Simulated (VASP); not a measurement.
VASP runs on VO$_{2}$ (space group P4_2/mnm) share one base input (PBE GGA, plane waves, VASP's PBE PAW potentials (set 64)) and change the settings named in each case.

**POSCAR**
```
VO2
1
    4.3954210000     0.0000000000     0.0000000000
    0.0000000000     4.3954210000     0.0000000000
    0.0000000000     0.0000000000     2.9689480000
V O
2 4
Direct
  0.0000000000   0.0000000000   0.0000000000
  0.5000000000   0.5000000000   0.5000000000
  0.2996400000   0.2996400000   0.0000000000
  0.7003600000   0.7003600000   0.0000000000
  0.2003600000   0.7996400000   0.5000000000
  0.7996400000   0.2003600000   0.5000000000
```

INCAR:
```
SYSTEM = VO2
PREC = Accurate
ENCUT = 400
EDIFF = 1E-6
NELM = 100
ALGO = Normal
LREAL = .FALSE.
LASPH = .TRUE.
ISMEAR = -1
SIGMA = 0.1
GGA = PE
LMAXMIX = 4
LWAVE = .FALSE.
LCHARG = .FALSE.
ISIF = 2
ISPIN = 2
LORBIT = 11
```

**KPOINTS**
```
Automatic mesh
0
gamma
 5 5 7
0 0 0
```

POTCAR, in this order: V_sv O (PBE.64 set). Program: vasp_std. The INCAR's line for the spin-polarised start is left out here.

```csv
change,E(σ→0) (eV/atom),pressure (GPa),−TS (eV)
base run,-8.6218,2.96,-0.1439
GGA = PS,-9.0757,(withheld),(withheld)
KPOINTS 3×3×4 Γ-centred mesh,-8.6264,2.88,-0.1232
"LDAU = .TRUE., LDAUJ = 0 0, LDAUL = 2 -1, LDAUTYPE = 2, LDAUU = 4.0 0",-7.5518,(withheld),(withheld)
```

Question: Complete the blanks.

Answer: 
- LDAU = .TRUE., LDAUJ = 0 0, LDAUL = 2 -1, LDAUTYPE = 2, LDAUU = 4.0 0, pressure (GPa): 13.96
- LDAU = .TRUE., LDAUJ = 0 0, LDAUL = 2 -1, LDAUTYPE = 2, LDAUU = 4.0 0, −TS (eV): -0.0002
- GGA = PS, pressure (GPa): -5.89
- GGA = PS, −TS (eV): -0.1410

Energies of different potentials or functionals have different zeros.  The run has a spin-polarised start. All four cases end ferromagnetic. Other spin orders were not tried in this run. −TS is given per six-atom cell. At 400 eV the pressure can carry a Pulay error.

Left out are runs that ran out of time, are held back, or changed the cell or the kind of run, fixed moments of cells without a moment, rows past the twelfth, gaps on odd meshes, pressures of charged cells and columns that move by less than the noise.

The structure comes from a computed database's VO2 entry (P4_2/mnm); how it stands against other phases isn't given here. The cell was not relaxed at this level, its lattice was scaled by up to 2.5 %.
